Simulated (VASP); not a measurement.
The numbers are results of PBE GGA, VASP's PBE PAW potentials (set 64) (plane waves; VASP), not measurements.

The input files of a VASP run:

**INCAR**
```
SYSTEM=Pb
PREC=Single; ENCUT=400; LREAL=.FALSE.
LASPH=.TRUE.
EDIFF=1E-6; NELM=100; ALGO=Normal
LMAXMIX=4
ISMEAR=1; SIGMA=0.1
GGA=PE
ISIF=2
LWAVE=.FALSE.; LCHARG=.FALSE.
```

KPOINTS:
```
Automatic mesh
0
Gamma
11 11 11
0 0 0
```

**POSCAR**
```
Pb
1
    0.0000000000     2.5422660000     2.4744460000
    2.4550720000     0.0000000000     2.4744460000
    2.4550720000     2.5422660000     0.0000000000
Pb
1
Direct
  0.0000000000   0.0000000000   0.0000000000
```

POTCAR, in this order: Pb_d (PBE.64 set). Program: vasp_std.

Unless said otherwise, spin-orbit coupling is left out, though it shifts the bands of the heavy elements here.

**Question.** Estimate the energy per atom (σ→0), pressure, band gap (on the k-mesh).

**Answer.** 
* **energy per atom (σ→0)**: -3.560 eV/atom
* **band gap (on the k-mesh)**: none (metal, semimetal or under 0.01 eV)
* **pressure**: 1.19 GPa

File OSZICAR:
```
...
DAV:   5    -0.357115809035E+01   -0.39161E-02   -0.39161E-02  6078   0.225E+00    0.517E-01
DAV:   6    -0.356221265571E+01    0.89454E-02   -0.14877E-02  5725   0.234E+00    0.261E-01
DAV:   7    -0.356014324304E+01    0.20694E-02   -0.66262E-03  5673   0.147E+00    0.913E-02
DAV:   8    -0.356010659006E+01    0.36653E-04   -0.39619E-04  5565   0.378E-01    0.102E-02
DAV:   9    -0.356010384035E+01    0.27497E-05   -0.10583E-05  6216   0.603E-02    0.498E-03
DAV:  10    -0.356010282456E+01    0.10158E-05   -0.10078E-06  3321   0.105E-02    0.454E-04
DAV:  11    -0.356010290836E+01   -0.83806E-07   -0.14171E-07  2691   0.797E-03
   1 F= -.35601029E+01 E0= -.35601637E+01  d E =0.182290E-03
```

The compound is Pb in the fcc structure. The cell was not relaxed at this level, and it is strained from cubic to face-centred orthorhombic (Fmmm). The run is one of a series of settings (PREC = Single against the base run), some of them coarse on purpose.
